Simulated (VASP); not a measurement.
Given:

```
CELL_PARAMETERS angstrom
      0.00000     2.10317     2.10317
      2.10317     0.00000     2.10317
      2.10317     2.10317     0.00000
ATOMIC_POSITIONS crystal
  Ti 0.00000 0.00000 0.00000
  N  0.50000 0.50000 0.50000
```

The numbers are results of PBEsol GGA, VASP's PBE PAW potentials (set 64) (plane waves; VASP 6.6.1), not measurements. Settings: 600 eV cut-off, 14×14×14 Γ-centred mesh, first-order Methfessel-Paxton smearing of 0.10 eV, potentials Ti_sv N.

Each row applies one change to this cell, which was relaxed at other settings and keeps the small stress of the first row; at a fixed cut-off the stress holds a Pulay part, so it need not integrate to ΔE exactly. Stress is in GPa, positive when the cell is compressed.

```json
[
 {"change": "none", "ΔE (meV/atom)": "0.0", "σxx": "-0.13", "σyy": "-0.13", "σzz": "-0.13", "largest shear component, with its sign (GPa)": "0.00", "largest force (eV/Å)": "0.000"},
 {"change": "biaxial strain of +1.0 % in the yz plane", "ΔE (meV/atom)": "4.1", "σxx": "-2.67", "σyy": "-7.31", "σzz": "-7.31", "largest shear component, with its sign (GPa)": "0.00", "largest force (eV/Å)": "0.000"},
 {"change": "isotropic strain of -2.0 %", "ΔE (meV/atom)": "33.9", "σxx": "20.45", "σyy": "20.45", "σzz": "20.45", "largest shear component, with its sign (GPa)": "0.00", "largest force (eV/Å)": "0.000"},
 {"change": "biaxial strain of -4.0 % in the xz plane", "ΔE (meV/atom)": "83.5", "σxx": "39.82", "σyy": "10.85", "σzz": "39.82", "largest shear component, with its sign (GPa)": "0.00", "largest force (eV/Å)": "0.000"},
 {"change": "uniaxial strain of +3.0 % along x", "ΔE (meV/atom)": "14.5", "σxx": "-16.26", "σyy": "-3.73", "σzz": "-3.73", "largest shear component, with its sign (GPa)": "0.00", "largest force (eV/Å)": "0.000"},
 {"change": "atom 2 (N) moved by 0.050 Å along z", "ΔE (meV/atom)": "?", "σxx": "?", "σyy": "?", "σzz": "?", "largest shear component, with its sign (GPa)": "?", "largest force (eV/Å)": "?"},
 {"change": "atom 1 (Ti) moved by -0.075 Å along y", "ΔE (meV/atom)": "?", "σxx": "?", "σyy": "?", "σzz": "?", "largest shear component, with its sign (GPa)": "?", "largest force (eV/Å)": "?"}
]
```

Task: Some entries are withheld; supply them.

Result: 
- atom 1 (Ti) moved by -0.075 Å along y, ΔE (meV/atom): 16.2
- atom 1 (Ti) moved by -0.075 Å along y, σxx: -0.03
- atom 1 (Ti) moved by -0.075 Å along y, σyy: 2.58
- atom 1 (Ti) moved by -0.075 Å along y, σzz: -0.03
- atom 1 (Ti) moved by -0.075 Å along y, largest shear component, with its sign (GPa): 0.00
- atom 1 (Ti) moved by -0.075 Å along y, largest force (eV/Å): 0.860
- atom 2 (N) moved by 0.050 Å along z, ΔE (meV/atom): 7.2
- atom 2 (N) moved by 0.050 Å along z, σxx: -0.10
- atom 2 (N) moved by 0.050 Å along z, σyy: -0.10
- atom 2 (N) moved by 0.050 Å along z, σzz: 1.12
- atom 2 (N) moved by 0.050 Å along z, largest shear component, with its sign (GPa): 0.00
- atom 2 (N) moved by 0.050 Å along z, largest force (eV/Å): 0.578

Failed runs are left out, and for metals the shear rows, which the mesh's noise covers.

The compound is TiN in the rock salt structure. The electron count is odd and the run is not spin-polarised, which forces a metal.
